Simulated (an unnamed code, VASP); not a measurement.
# Te2Pd: VASP beside the unnamed code

Aim: how closely do two programs agree when they are given the same cell, functional and k mesh? The cell is taken from a series of runs on this material, whose earlier steps may have relaxed, scaled, displaced or heated it; both programs get it as it stands.

Method: plane waves, with VASP 6.6.1 beside it; PBEsol, in the unnamed code.

### Step 1. Starting point

The cell holds 3 atoms: 1 Pd and 2 Te. Cell: a = 3.964 Å, b = 3.876 Å, c = 30.424 Å, α = 90.0°, β = 90.0°, γ = 120.8°. Vacuum lies along c.

Structure file:

```xyz
3
Lattice="3.9644 0.0000 0.0000 -1.9822 3.3302 0.0000 0.0000 0.0000 30.4240" Properties=species:S:1:pos:R:3
Pd    0.0000    0.0000   10.0000
Te    0.0000    2.2469   11.4030
Te    1.9822    1.0834    8.5970
```

### Step 2. VASP: zone-centre phonons, PBEsol

Second derivatives magnify differences that forces hide, and they need a tight electronic threshold.

Lines of VASP's logs that name or quote its potential files are left out.

The input, INCAR:

```
SYSTEM = Te2Pd
PREC = Accurate
ENCUT = 500
EDIFF = 1E-08
NELM = 120
ISMEAR = 0
SIGMA = 0.02
LREAL = .FALSE.
ALGO = Normal
GGA = PS
NBANDS = 17
LASPH = .TRUE.
LORBIT = 11
LWAVE = .FALSE.
LCHARG = .FALSE.
ISIF = 2
IBRION = 8
GGA_COMPAT = .FALSE.
NELMDL = -8
KPAR = 2
```

The input, POSCAR:

```
Te2Pd
1.0
    3.9643641270      0.0000000000      0.0000000000
   -1.9821820635      3.3302428426      0.0000000000
    0.0000000000      0.0000000000     30.4240000000
Pd Te
1 2
Direct
    0.0000000000      0.0000000000      0.3286878780
    0.3373461976      0.6746923953      0.3748031330
    0.6626538024      0.3253076047      0.2825726230
```

The input, KPOINTS:

```
Automatic mesh
0
Gamma
12 12 1
0 0 0
```

The projector-augmented-wave data sets are Pd and Te (PBE family, release 64).

Command:

```
$ mpirun -np 2 vasp_std
```

Numbers of over 12 decimals in the logs are rounded to 6 here.

Output:

```text
[banner, memory and clock lines left out]
running    2 mpi-ranks, on    1 nodes
 distrk:  each k-point on    1 cores,    2 groups
 distr:  one band on    1 cores,    1 groups

 POSCAR found type information on POSCAR PdTe
 POSCAR found :  2 types and       3 ions
|                                                                             |
|               ----> ADVICE to this user running VASP <----                  |
|                                                                             |
|     You enforced a specific xc type in the INCAR file but a different       |
|     [... a line on the potential file left out ...]
|     I HOPE YOU KNOW WHAT YOU ARE DOING!                                     |
|                                                                             |

 LDA part: xc-table for (Slater+PW92), standard interpolation
 POSCAR, INCAR and KPOINTS ok, starting setup
 FFT: planning ... GRIDC
 FFT: planning ... GRID_SOFT
 FFT: planning ... GRID
 WAVECAR not read
 entering main loop
       N       E                     dE             d eps       ncg     rms          rms(c)
DAV:   1     0.157797091709E+03    0.15780E+03   -0.63771E+03  1462   0.859E+02
DAV:   2     0.708663925330E+00   -0.15709E+03   -0.14883E+03  2232   0.155E+02
DAV:   3    -0.138187515285E+02   -0.14527E+02   -0.14407E+02  1728   0.585E+01
DAV:   4    -0.141394052297E+02   -0.32065E+00   -0.32042E+00  2278   0.990E+00
DAV:   5    -0.141433632453E+02   -0.39580E-02   -0.39579E-02  2311   0.105E+00
DAV:   6    -0.141434448347E+02   -0.81589E-04   -0.81589E-04  2359   0.102E-01
DAV:   7    -0.141434477131E+02   -0.28784E-05   -0.28783E-05  2328   0.174E-02
DAV:   8    -0.141434478014E+02   -0.88337E-07   -0.88284E-07  2334   0.229E-03    0.113E+01
DAV:   9    -0.138731323250E+02    0.27032E+00   -0.31714E+00  1488   0.183E+01    0.729E+00
DAV:  10    -0.137505547244E+02    0.12258E+00   -0.16769E+00  1705   0.147E+01    0.344E+00
DAV:  11    -0.136360430850E+02    0.11451E+00   -0.26604E-01  1902   0.582E+00    0.733E-01
DAV:  12    -0.136326655159E+02    0.33776E-02   -0.37606E-02  1967   0.147E+00    0.289E-01
DAV:  13    -0.136326289222E+02    0.36594E-04   -0.19008E-03  1941   0.312E-01    0.197E-01
DAV:  14    -0.136326427942E+02   -0.13872E-04   -0.33217E-04  1889   0.143E-01    0.801E-02
[...]
DAV:  25    -0.136329007924E+02   -0.69767E-06   -0.49993E-09  1593   0.273E-04    0.119E-03
DAV:  26    -0.136329016581E+02   -0.86576E-06   -0.14548E-08  1520   0.786E-04    0.397E-04
DAV:  27    -0.136329019906E+02   -0.33250E-06   -0.18825E-09  1528   0.198E-04    0.294E-04
DAV:  28    -0.136329023338E+02   -0.34316E-06   -0.36841E-09  1379   0.415E-04    0.198E-04
DAV:  29    -0.136329024358E+02   -0.10205E-06   -0.10392E-10  1455   0.845E-05    0.193E-04
DAV:  30    -0.136329024918E+02   -0.55965E-07    0.16209E-10  1291   0.981E-05    0.842E-05
DAV:  31    -0.136329025053E+02   -0.13536E-07    0.50754E-10  1466   0.417E-05    0.279E-05
DAV:  32    -0.136329025136E+02   -0.82473E-08    0.50206E-10  1270   0.450E-05
   1 F= -.13632903E+02 E0= -.13632674E+02  d E =-.456137E-03
 Linear response reoptimize wavefunctions to high precision
DAV:   1    -0.136329025145E+02   -0.92382E-09    0.55540E-10  1493   0.974E-06
DAV:   2    -0.136329025145E+02    0.30013E-10    0.56884E-10  1350   0.293E-06
 Linear response DOF=           6
 Linear response progress:
  Degree of freedom:   1/  6
       N       E                     dE             d eps       ncg     rms          rms(c)
RMM:   1    -0.256363775712E+00   -0.25636E+00   -0.25018E-01  2632   0.342E+00
RMM:   2    -0.253400590864E+00    0.29632E-02   -0.64924E-03  2252   0.506E-01    0.186E-01
RMM:   3    -0.253474750178E+00   -0.74159E-04   -0.28351E-04  2208   0.114E-01    0.112E-01
RMM:   4    -0.254062716586E+00   -0.58797E-03   -0.56759E-04  2301   0.135E-01    0.203E-02
RMM:   5    -0.253967878925E+00    0.94838E-04   -0.22831E-05  2298   0.318E-02    0.102E-02
RMM:   6    -0.253922732529E+00    0.45146E-04   -0.88821E-06  2380   0.166E-02    0.176E-03
RMM:   7    -0.253921435301E+00    0.12972E-05   -0.85564E-07  2502   0.554E-03    0.146E-03
RMM:   8    -0.253915127459E+00    0.63078E-05   -0.45777E-08  2535   0.129E-03    0.967E-04
RMM:   9    -0.253903630196E+00    0.11497E-04   -0.75829E-08  2529   0.160E-03    0.215E-04
RMM:  10    -0.253904586162E+00   -0.95597E-06   -0.35096E-09  2578   0.408E-04    0.711E-05
RMM:  11    -0.253905271410E+00   -0.68525E-06    0.18554E-10  2642   0.135E-04    0.104E-05
RMM:  12    -0.253905326416E+00   -0.55006E-07    0.21512E-08  2636   0.357E-05    0.382E-06
RMM:  13    -0.253905353047E+00   -0.26632E-07   -0.57525E-09  2662   0.146E-05    0.444E-06
RMM:  14    -0.253905319578E+00    0.33470E-07   -0.10588E-09  2620   0.991E-06    0.867E-07
RMM:  15    -0.253905310708E+00    0.88701E-08   -0.25999E-09  2488   0.630E-06    0.312E-07
 first order change of Fermi-energy   0.11996E-02
 force on displaced ion       1 direction 1 : -11.641   0.000   0.000
 Linear response progress:
  Degree of freedom:   2/  6
       N       E                     dE             d eps       ncg     rms          rms(c)
RMM:   1    -0.255991541201E+00   -0.25599E+00   -0.24880E-01  2660   0.343E+00
RMM:   2    -0.253301170137E+00    0.26904E-02   -0.65019E-03  2270   0.510E-01    0.187E-01
[...]
first order change of Fermi-energy   0.30838E-02
 force on displaced ion       1 direction 2 :   0.000 -11.841  -0.220
 Linear response progress:
  Degree of freedom:   3/  6
       N       E                     dE             d eps       ncg     rms          rms(c)
RMM:   1    -0.278927007734E+00   -0.27893E+00   -0.25045E-01  2762   0.343E+00
RMM:   2    -0.275541096174E+00    0.33859E-02   -0.67361E-03  2279   0.539E-01    0.191E-01
RMM:   3    -0.275576453314E+00   -0.35357E-04   -0.32802E-04  2248   0.135E-01    0.111E-01
RMM:   4    -0.276101529827E+00   -0.52508E-03   -0.66253E-04  2519   0.151E-01    0.245E-02
RMM:   5    -0.276062779888E+00    0.38750E-04   -0.26756E-05  2529   0.301E-02    0.152E-02
RMM:   6    -0.276012369084E+00    0.50411E-04   -0.13429E-05  2485   0.204E-02    0.560E-03
RMM:   7    -0.275993720863E+00    0.18648E-04   -0.16040E-06  2511   0.721E-03    0.172E-03
RMM:   8    -0.275979243698E+00    0.14477E-04   -0.37640E-07  2579   0.315E-03    0.366E-04
RMM:   9    -0.275978363482E+00    0.88022E-06   -0.17950E-08  2610   0.724E-04    0.268E-04
RMM:  10    -0.275978869362E+00   -0.50588E-06   -0.54351E-09  2631   0.202E-04    0.178E-04
RMM:  11    -0.275979450428E+00   -0.58107E-06   -0.16645E-08  2613   0.223E-04    0.687E-05
RMM:  12    -0.275979536266E+00   -0.85839E-07   -0.29181E-08  2673   0.121E-04    0.344E-05
RMM:  13    -0.275979516282E+00    0.19984E-07   -0.12418E-08  2666   0.112E-04    0.386E-05
RMM:  14    -0.275979449973E+00    0.66308E-07   -0.59792E-08  2653   0.132E-04    0.202E-05
RMM:  15    -0.275979444001E+00    0.59729E-08   -0.42361E-08  2729   0.507E-05    0.874E-06
 first order change of Fermi-energy  -0.36020E-03
 force on displaced ion       1 direction 3 :   0.000  -0.220 -11.954
 Linear response progress:
  Degree of freedom:   4/  6
       N       E                     dE             d eps       ncg     rms          rms(c)
RMM:   1    -0.420197839776E-01   -0.42020E-01    0.34504E-02  6089   0.105E+00
RMM:   2    -0.416031576274E-01    0.41663E-03   -0.20076E-03  4100   0.236E-01    0.705E-02
RMM:   3    -0.415812609952E-01    0.21897E-04   -0.97132E-05  4129   0.588E-02    0.453E-02
RMM:   4    -0.415557265084E-01    0.25534E-04   -0.16102E-05  4358   0.248E-02    0.128E-02
RMM:   5    -0.415510774890E-01    0.46490E-05   -0.11124E-06  4449   0.724E-03    0.350E-03
RMM:   6    -0.415463455838E-01    0.47319E-05   -0.15696E-07  4542   0.263E-03    0.991E-04
RMM:   7    -0.415459516299E-01    0.39395E-06   -0.42176E-09  4573   0.102E-03    0.596E-04
RMM:   8    -0.415456369667E-01    0.31466E-06    0.18802E-08  4531   0.370E-04    0.194E-04
RMM:   9    -0.415455562609E-01    0.80706E-07   -0.24563E-08  4592   0.164E-04    0.370E-05
RMM:  10    -0.415455433799E-01    0.12881E-07   -0.45342E-08  4675   0.567E-05    0.193E-05
RMM:  11    -0.415455338716E-01    0.95084E-08   -0.19345E-08  4518   0.372E-05    0.916E-06
 first order change of Fermi-energy  -0.75679E-03
 force on displaced ion       2 direction 1 :  -5.972   0.001   0.001
 Linear response progress:
  Degree of freedom:   5/  6
       N       E                     dE             d eps       ncg     rms          rms(c)
RMM:   1    -0.414640395421E-01   -0.41464E-01    0.32325E-02  3547   0.105E+00
RMM:   2    -0.409991272233E-01    0.46491E-03   -0.20063E-03  2389   0.238E-01    0.732E-02
RMM:   3    -0.409801361416E-01    0.18991E-04   -0.11395E-04  2405   0.658E-02    0.457E-02
RMM:   4    -0.409451570337E-01    0.34979E-04   -0.45412E-05  2524   0.427E-02    0.262E-02
RMM:   5    -0.409395340374E-01    0.56230E-05   -0.29258E-05  2528   0.329E-02    0.789E-03
RMM:   6    -0.409317665231E-01    0.77675E-05   -0.16153E-06  2565   0.907E-03    0.263E-03
RMM:   7    -0.409282240137E-01    0.35425E-05   -0.12240E-07  2598   0.211E-03    0.810E-04
RMM:   8    -0.409276274491E-01    0.59656E-06    0.27972E-08  2640   0.654E-04    0.421E-04
RMM:   9    -0.409275494276E-01    0.78021E-07    0.20174E-08  2635   0.258E-04    0.249E-04
RMM:  10    -0.409273750958E-01    0.17433E-06    0.81572E-09  2645   0.243E-04    0.476E-05
RMM:  11    -0.409273607696E-01    0.14326E-07    0.59061E-08  2673   0.785E-05    0.346E-05
RMM:  12    -0.409273794145E-01   -0.18645E-07    0.15649E-08  2623   0.862E-05    0.227E-05
RMM:  13    -0.409274102072E-01   -0.30793E-07    0.19611E-08  2714   0.472E-05    0.103E-05
RMM:  14    -0.409274056675E-01    0.45398E-08    0.19211E-08  2709   0.350E-05    0.521E-06
 first order change of Fermi-energy   0.14209E+00
 force on displaced ion       2 direction 2 :  -0.000  -6.340   0.297
 Linear response progress:
  Degree of freedom:   6/  6
       N       E                     dE             d eps       ncg     rms          rms(c)
RMM:   1    -0.767349806472E-01   -0.76735E-01    0.34717E-02  3397   0.103E+00
RMM:   2    -0.758809105175E-01    0.85407E-03   -0.16706E-03  2424   0.230E-01    0.113E-01
RMM:   3    -0.758525691054E-01    0.28341E-04   -0.19743E-04  2560   0.826E-02    0.806E-02
RMM:   4    -0.757559980187E-01    0.96571E-04   -0.13808E-04  2570   0.716E-02    0.469E-02
RMM:   5    -0.757762988032E-01   -0.20301E-04   -0.69004E-05  2534   0.508E-02    0.142E-02
RMM:   6    -0.757634170511E-01    0.12882E-04   -0.32927E-06  2576   0.118E-02    0.836E-03
RMM:   7    -0.757666539149E-01   -0.32369E-05   -0.11762E-06  2618   0.594E-03    0.279E-03
RMM:   8    -0.757650634680E-01    0.15904E-05   -0.28675E-07  2621   0.273E-03    0.108E-03
RMM:   9    -0.757657972881E-01   -0.73382E-06   -0.21893E-08  2635   0.100E-03    0.804E-04
RMM:  10    -0.757669274015E-01   -0.11301E-05   -0.20293E-08  2636   0.444E-04    0.276E-04
RMM:  11    -0.757676198245E-01   -0.69242E-06   -0.29746E-08  2662   0.205E-04    0.211E-04
RMM:  12    -0.757699183848E-01   -0.22986E-05   -0.71020E-08  2644   0.369E-04    0.181E-04
RMM:  13    -0.757698753482E-01    0.43037E-07   -0.22074E-07  2740   0.810E-05    0.135E-04
RMM:  14    -0.757703261668E-01   -0.45082E-06   -0.10064E-07  2743   0.135E-04    0.514E-05
RMM:  15    -0.757703843569E-01   -0.58190E-07   -0.29716E-07  2790   0.580E-05    0.178E-05
RMM:  16    -0.757704148448E-01   -0.30488E-07   -0.72763E-08  2823   0.587E-05    0.268E-05
RMM:  17    -0.757704117101E-01    0.31347E-08   -0.12041E-07  2778   0.285E-05    0.117E-05
RMM:  18    -0.757704206257E-01   -0.89156E-08   -0.49971E-08  2785   0.211E-05    0.383E-06
 first order change of Fermi-energy  -0.66302E+00
 force on displaced ion       2 direction 3 :  -0.000   0.291  -6.816
 Linear response finished
```

Hardware: 2 MPI ranks of AMD EPYC 7R43 (Zen 3), shared host.

Parts of OUTCAR (step 2):

```text
ion  position               nearest neighbor table
   1  0.000  0.000  0.329-   3 2.65   2 2.65   3 2.66   2 2.66   3 2.66   2 2.66
   2  0.337  0.675  0.375-   1 2.65   1 2.66   1 2.66   3 3.55   3 3.63   3 3.63
   3  0.663  0.325  0.283-   1 2.65   1 2.66   1 2.66   2 3.55   2 3.63   2 3.63

  LATTYP: Found a base centered orthorhombic cell.
 ALAT       =     3.9643641270
 B/A-ratio  =     1.6800892834
 C/A-ratio  =     7.6743707251

 Subroutine GETGRP returns: Found  4 space group operations
 (whereof  2 operations were pure point group operations)

The static configuration has the point symmetry C_1h.
 The point group associated with its full space group is C_2h.

 Found     43 irreducible k-points:

   k-points           NKPTS =     43   k-points in BZ     NKDIM =     43   number of bands    NBANDS=     17

   dimension x,y,z NGX =    30 NGY =   28 NGZ =  224
   dimension x,y,z NGXF=    60 NGYF=   56 NGZF=  448

   ENCUT  =  500.0 eV  36.75 Ry    6.06 a.u.   7.23  7.07 55.47*2*pi/ulx,y,z

   NELECT =      22.0000    total number of electrons

 k-points in reciprocal lattice and weights: Automatic mesh
   0.00000000  0.00000000  0.00000000       0.007
   0.08333333  0.00000000  0.00000000       0.028
   0.16666667  0.00000000  0.00000000       0.028
   0.25000000  0.00000000  0.00000000       0.028
   0.33333333  0.00000000  0.00000000       0.028
   0.41666667 -0.00000000  0.00000000       0.028
   0.50000000  0.00000000  0.00000000       0.014
   0.00000000  0.08333333  0.00000000       0.014
   0.08333333  0.08333333  0.00000000       0.028
[...]
0.16666667  0.41666667  0.00000000       0.014
   0.00000000  0.50000000  0.00000000       0.007

 average (electrostatic) potential at core
       1 -83.8117       2 -96.7851       3 -96.7851

  Total        0.3471408      1.1000748     -0.0012729      0.0000000      0.0021140      0.0000000
  in kB        1.3846836      4.3880045     -0.0050773      0.0000000      0.0084324      0.0000000
  external PRESSURE =       1.9225369 kB  Pullay stress =       0.0000000 kB

  energy-cutoff  :      500.00
  volume of cell :      401.67
      direct lattice vectors                 reciprocal lattice vectors
     3.964364127  0.000000000  0.000000000     0.252247263  0.150139201  0.000000000
    -1.982182064  3.330242843  0.000000000     0.000000000  0.300278402  0.000000000
     0.000000000  0.000000000 30.424000000     0.000000000  0.000000000  0.032868788

 POSITION                                       TOTAL-FORCE (eV/Angst)
 -----------------------------------------------------------------------------------
      0.00000      0.00000     10.00000        -0.000000      0.000000      0.000000
     -0.00000      2.24689     11.40301        -0.000000      0.000487      0.002233
      1.98218      1.08335      8.59699         0.000000     -0.000487     -0.002233
 -----------------------------------------------------------------------------------
    total drift:                               -0.000002     -0.000003     -0.000066

 Eigenvectors and eigenvalues of the dynamical matrix
 ----------------------------------------------------

   1 f  =    6.282597 THz    39.474724 2PiTHz  209.564892 cm-1    25.982723 meV
             X         Y         Z           dx          dy          dz
      0.000000  0.000000 10.000000    -0.000000   -0.519976   -0.659583
     -0.000000  2.246890 11.403011     0.000000    0.237693    0.301313
      1.982182  1.083353  8.596989     0.000000    0.237693    0.301313

   2 f  =    6.163965 THz    38.729331 2PiTHz  205.607725 cm-1    25.492098 meV
             X         Y         Z           dx          dy          dz
      0.000000  0.000000 10.000000    -0.000000   -0.659431    0.520169
     -0.000000  2.246890 11.403011     0.000000    0.301479   -0.237482
      1.982182  1.083353  8.596989     0.000000    0.301479   -0.237482

   3 f  =    6.155409 THz    38.675577 2PiTHz  205.322354 cm-1    25.456716 meV
             X         Y         Z           dx          dy          dz
      0.000000  0.000000 10.000000    -0.839991    0.000000   -0.000000
     -0.000000  2.246890 11.403011     0.383676   -0.000000    0.000000
      1.982182  1.083353  8.596989     0.383676   -0.000000    0.000000

   4 f  =    3.922304 THz    24.644560 2PiTHz  130.833964 cm-1    16.221337 meV
             X         Y         Z           dx          dy          dz
      0.000000  0.000000 10.000000     0.000000    0.000000   -0.000000
     -0.000000  2.246890 11.403011    -0.000000    0.337665   -0.621275
      1.982182  1.083353  8.596989     0.000000   -0.337665    0.621275

   5 f  =    3.491621 THz    21.938503 2PiTHz  116.467947 cm-1    14.440179 meV
             X         Y         Z           dx          dy          dz
      0.000000  0.000000 10.000000     0.000000    0.000000    0.000000
     -0.000000  2.246890 11.403011    -0.000000   -0.621275   -0.337665
      1.982182  1.083353  8.596989     0.000000    0.621275    0.337665

   6 f  =    3.423888 THz    21.512926 2PiTHz  114.208627 cm-1    14.160059 meV
             X         Y         Z           dx          dy          dz
      0.000000  0.000000 10.000000     0.000000    0.000000    0.000000
     -0.000000  2.246890 11.403011     0.707107   -0.000000   -0.000000
      1.982182  1.083353  8.596989    -0.707107    0.000000    0.000000

   7 f/i=    0.000624 THz     0.003922 2PiTHz    0.020824 cm-1     0.002582 meV
             X         Y         Z           dx          dy          dz
      0.000000  0.000000 10.000000    -0.000000   -0.131993    0.526264
     -0.000000  2.246890 11.403011    -0.000000   -0.144531    0.576128
      1.982182  1.083353  8.596989    -0.000000   -0.144531    0.576128

   8 f/i=    0.000866 THz     0.005439 2PiTHz    0.028872 cm-1     0.003580 meV
             X         Y         Z           dx          dy          dz
      0.000000  0.000000 10.000000     0.542600   -0.000000    0.000000
     -0.000000  2.246890 11.403011     0.593963   -0.000000    0.000000
      1.982182  1.083353  8.596989     0.593963   -0.000000    0.000000

   9 f/i=    0.003428 THz     0.021538 2PiTHz    0.114340 cm-1     0.014176 meV
             X         Y         Z           dx          dy          dz
      0.000000  0.000000 10.000000     0.000000   -0.526643   -0.131989
     -0.000000  2.246890 11.403011     0.000000   -0.575954   -0.144532
      1.982182  1.083353  8.596989     0.000000   -0.575954   -0.144532

 ELASTIC MODULI CONTR FROM IONIC RELAXATION (kBar)
 Direction    XX          YY          ZZ          XY          YZ          ZX
 --------------------------------------------------------------------------------
 XX        -165.9000   -147.4828   -133.5359     -0.0000     55.5284      0.0000
 YY        -147.4828   -342.5699   -170.5548      0.0000    -88.7529     -0.0000
 ZZ        -133.5359   -170.5548   -120.1957     -0.0000     10.8339      0.0000
 XY          -0.0000      0.0000     -0.0000    -60.5066      0.0000     71.2968
 YZ          55.5284    -88.7529     10.8339      0.0000   -108.7981     -0.0000
 ZX           0.0000     -0.0000      0.0000     71.2968     -0.0000    -84.0111
 --------------------------------------------------------------------------------
```

(Part 1 of 2 ends here.)

[Lines on the potential files, build, host, timing and source positions are cut from VASP's logs without a mark.]

[Logs are printed without paths, hosts, clocks, repeated set-up lines and the standing remarks that a program may print on its own settings, such as how far it seeks lower states.]

[Hosts, paths, dates, database ids (printed as entryN), source tags and the programs' standing remarks are cut or masked in the printed files.]

[VASP runs that did not converge can be left out without a line of their own.]
